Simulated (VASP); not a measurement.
A convergence study with VASP on Na2S (antifluorite): one setting is varied, all else stays as given below, so the limit is that of these other settings. The cell's lengths are 1 % over those of the tabulated start and one atom is moved, so it is off equilibrium.

```yaml
crystal:
  lattice:
    - [0.00000, 3.30270, 3.30270]
    - [3.30270, 0.00000, 3.30270]
    - [3.30270, 3.30270, 0.00000]
  atoms:
    - { symbol: Na, position: [0.25000, 0.25000, 0.25000] }
    - { symbol: Na, position: [0.75000, 0.75000, 0.75000] }
    - { symbol: S, position: [0.99083, 0.00917, 0.00917] }
```

The numbers are results of PBE GGA, VASP's PBE PAW potentials (set 64) (plane waves; VASP), not measurements. The tightest run used: 1000 eV cut-off, 7×7×7 Γ-centred mesh, Gaussian smearing of 0.050 eV, potentials Na_pv S.

Gaps are read on the run's mesh, which can miss a band edge.

**Question.** The settings run are ENCUT = 150; ENCUT = 200; ENCUT = 250; ENCUT = 300; ENCUT = 350; ENCUT = 400; ENCUT = 450; ENCUT = 500; ENCUT = 550; ENCUT = 600; ENCUT = 650; ENCUT = 700; ENCUT = 750; ENCUT = 800; ENCUT = 850; ENCUT = 1000. From which on does the stress (every component) stay within 0.1 GPa of the tightest run?

**Answer.** From ENCUT = 500 on: it is off by 0.04 there and by no more than 0.1 in any finer run, while ENCUT = 450 is off by 0.12.
```tsv
setting	E (eV/atom)	pressure (GPa)	largest force (eV/Å)	gap on the mesh (eV)	plane waves	difference judged (GPa)
ENCUT = 150	-0.5077	-155.16	0.121	2.237	310	154.77
ENCUT = 200	-3.1332	-24.77	0.165	2.351	477	24.37
ENCUT = 250	-3.3158	-3.47	0.154	2.381	658	3.08
ENCUT = 300	-3.3233	-0.51	0.155	2.386	869	0.11
ENCUT = 350	-3.3233	-0.49	0.154	2.387	1086	0.10
ENCUT = 400	-3.3232	-0.58	0.154	2.387	1363	0.19
ENCUT = 450	-3.3233	-0.52	0.154	2.388	1584	0.12
ENCUT = 500	-3.3233	-0.43	0.154	2.389	1849	0.04
ENCUT = 550	-3.3234	-0.40	0.154	2.389	2129	0.00
ENCUT = 600	-3.3234	-0.40	0.154	2.389	2421	0.00
ENCUT = 650	-3.3234	-0.41	0.154	2.389	2734	0.01
ENCUT = 700	-3.3234	-0.41	0.154	2.389	3071	0.01
ENCUT = 750	-3.3233	-0.40	0.154	2.389	3383	0.01
ENCUT = 800	-3.3233	-0.39	0.154	2.389	3723	0.00
ENCUT = 850	-3.3233	-0.39	0.154	2.389	4067	0.00
ENCUT = 1000	-3.3233	-0.39	0.154	2.389	5189	0.00
```

Left out are rungs that failed or repeat a setting and relaxations that didn't move; long series are thinned to 24 rows.

The compound is Na2S in the antifluorite structure. The cell was not relaxed at this level, it is distorted from the ideal structure.
